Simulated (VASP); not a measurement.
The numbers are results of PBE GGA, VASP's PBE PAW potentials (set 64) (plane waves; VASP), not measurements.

The input files of a VASP run:

**INCAR**
```
ALGO = Normal
DIPOL = 0.5 0.5 0.5
EDIFF = 1E-5
EDIFFG = -0.03
ENCUT = 400
GGA = PE
IBRION = 2
IDIPOL = 3
ISIF = 2
ISMEAR = 0
LASPH = .TRUE.
LCHARG = .FALSE.
LDIPOL = .TRUE.
LMAXMIX = 4
LREAL = Auto
LWAVE = .TRUE.
NELM = 100
NELMIN = 4
NSW = 50
PREC = Normal
SIGMA = 0.05
SYSTEM = ZnS(110) slab
```

**KPOINTS**
```
Automatic
0
G
3 3 1
```

### POSCAR
```
ZnS(110) slab
1.0
  6.6659738389   0.0000000000   0.0000000000
  0.0000000000   6.3042747432   0.0000000000
  0.0000000000   0.0000000000  24.7338154881
Zn S
10 10
Cartesian
  1.1109978618   0.0000000000   8.5183013203
  5.5549759771   3.1521373716   8.5183013203
  4.4439847813   0.0000000000  10.4426168991
  2.2219890576   3.1521373716  10.4426168991
  1.1109978618   0.0000000000  12.3669077440
  5.5549759771   3.1521373716  12.3669077440
  4.4439847813   0.0000000000  14.2911985890
  2.2219890576   3.1521373716  14.2911985890
  1.1109978618   0.0000000000  16.2155141678
  5.5549759771   3.1521373716  16.2155141678
  1.1109978618   2.3641030287   8.5183013203
  5.5549759771   5.5162404003   8.5183013203
  4.4439847813   2.3641030287  10.4426168991
  2.2219890576   5.5162404003  10.4426168991
  1.1109978618   2.3641030287  12.3669077440
  5.5549759771   5.5162404003  12.3669077440
  4.4439847813   2.3641030287  14.2911985890
  2.2219890576   5.5162404003  14.2911985890
  1.1109978618   2.3641030287  16.2155141678
  5.5549759771   5.5162404003  16.2155141678
```

POTCAR, in this order: Zn S (PBE.64 set). Program: vasp_std.

Q: Estimate the energy per atom (σ→0), band gap (on the k-mesh).

A: 
```json
{
 "energy per atom (σ→0)": "-3.326 eV/atom",
 "band gap (on the k-mesh)": "2.54 eV"
}
```

**OSZICAR**
```
...
  15 F= -.66518694E+02 E0= -.66518694E+02  d E =-.269892E-02
       N       E                     dE             d eps       ncg     rms          rms(c)
DAV:   1    -0.665181511991E+02    0.53939E-03   -0.18740E+00   864   0.432E+00    0.260E-01
DAV:   2    -0.665195314480E+02   -0.13802E-02   -0.15175E-02  1000   0.402E-01    0.970E-02
DAV:   3    -0.665194931374E+02    0.38311E-04   -0.32678E-04  1008   0.138E-01    0.766E-02
DAV:   4    -0.665194837505E+02    0.93869E-05   -0.18807E-04  1088   0.101E-01    0.434E-02
DAV:   5    -0.665194833294E+02    0.42110E-06   -0.50345E-05  1008   0.130E-01
  16 F= -.66519483E+02 E0= -.66519483E+02  d E =-.789774E-03
```

The cell is a thin slab with vacuum, built from ZnS (wurtzite, the high-temperature form): (110) face.
